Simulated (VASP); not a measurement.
Data:

```xyz
9
Lattice="3.4934 0.0000 0.0000 -1.7467 3.0254 0.0000 0.0000 0.0000 34.0749" Properties=species:S:1:pos:R:3 pbc="T T T"
Te     0.0000     2.0169    12.0120
Te     0.0000     2.0169     8.3814
Te     1.7467     1.0085    18.8510
Te     0.0000     2.0169    25.6935
Te     0.0000     2.0169    22.0629
Te     1.7467     1.0085    15.2239
Mo     1.7467     1.0085    10.1952
Mo     1.7467     1.0085    23.8797
Mo     0.0000     2.0169    17.0375
```

Computed with PBE GGA with D3 dispersion (Becke-Johnson damping), VASP's PBE PAW potentials (set 64) (plane waves; VASP). Run with PREC = Normal, 400 eV cut-off, 12×12×1 Γ-centred mesh, Gaussian smearing of 0.050 eV, potentials Te Mo.

**Question.** Estimate the energy per atom (σ→0).

**Answer.** 
- energy per atom (σ→0) = -6.497 eV/atom

Total energies compare only between runs with the same potentials, cut-off and functional.

The cell is a sheet with vacuum, built from MoTe2 (2H layered).
